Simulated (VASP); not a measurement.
OSZICAR of a VASP run on ZnTe (space group F-43m):

File OSZICAR:
```
       N       E                     dE             d eps       ncg     rms          rms(c)
DAV:   1    -0.155070529444E+04   -0.15507E+04   -0.57208E+03   268   0.733E+02
DAV:   2    -0.160338358468E+04   -0.52678E+02   -0.51636E+02   320   0.171E+02
DAV:   3    -0.160544300454E+04   -0.20594E+01   -0.20566E+01   300   0.354E+01
DAV:   4    -0.160548734032E+04   -0.44336E-01   -0.44328E-01   344   0.431E+00
DAV:   5    -0.673279259071E+01    0.15988E+04   -0.68089E+00   265   0.292E+01    0.138E+01
DAV:   6    -0.666965455800E+01    0.63138E-01   -0.58907E-01   333   0.777E+00    0.800E+00
DAV:   7    -0.666869068987E+01    0.96387E-03   -0.15009E-01   305   0.356E+00    0.530E+00
DAV:   8    -0.667056016456E+01   -0.18695E-02   -0.16948E-02   308   0.914E-01    0.345E+00
DAV:   9    -0.666937292911E+01    0.11872E-02   -0.88248E-04   300   0.324E-01    0.208E+00
DAV:  10    -0.666889390745E+01    0.47902E-03   -0.43312E-04   298   0.139E-01    0.119E+00
DAV:  11    -0.666880171985E+01    0.92188E-04   -0.19864E-04   303   0.830E-02    0.666E-01
DAV:  12    -0.666879826747E+01    0.34524E-05   -0.58785E-05   306   0.511E-02    0.374E-01
DAV:  13    -0.666880793102E+01   -0.96636E-05   -0.18324E-05   298   0.313E-02    0.214E-01
DAV:  14    -0.666881691307E+01   -0.89820E-05   -0.75784E-06   295   0.202E-02    0.124E-01
DAV:  15    -0.666882309366E+01   -0.61806E-05   -0.34275E-06   290   0.131E-02    0.728E-02
DAV:  16    -0.666882681416E+01   -0.37205E-05   -0.15703E-06   279   0.845E-03    0.432E-02
DAV:  17    -0.666882890399E+01   -0.20898E-05   -0.70382E-07   210   0.560E-03    0.260E-02
DAV:  18    -0.666883003390E+01   -0.11299E-05   -0.38351E-07   210   0.427E-03    0.158E-02
DAV:  19    -0.666883062490E+01   -0.59100E-06   -0.17648E-07   195   0.288E-03
   1 F= -.66688306E+01 E0= -.66688306E+01  d E =-.400026E-33
```

Task: Which electronic solver shows in the log?

Result: It is blocked Davidson (ALGO = Normal, or the opening steps of other solvers). The INCAR had ALGO = Normal.

Task: Can the final energy be trusted as converged?

Result: Only as far as the electronic loop goes: the last energy change is below EDIFF. The cutoff of 210 eV is coarse (the base run has 300 eV), so the total energy isn't converged with the basis. The run had EDIFF = 1E-6, NELM = 100 (PBE0 hybrid, plane waves, VASP's PBE PAW potentials (set 64)).

The structure comes from a computed database's ZnTe entry; how it stands against other phases isn't given here. The cell was not relaxed at this level. The run is one of a series of settings (ENCUT = 210 against the base run), some of them coarse on purpose.
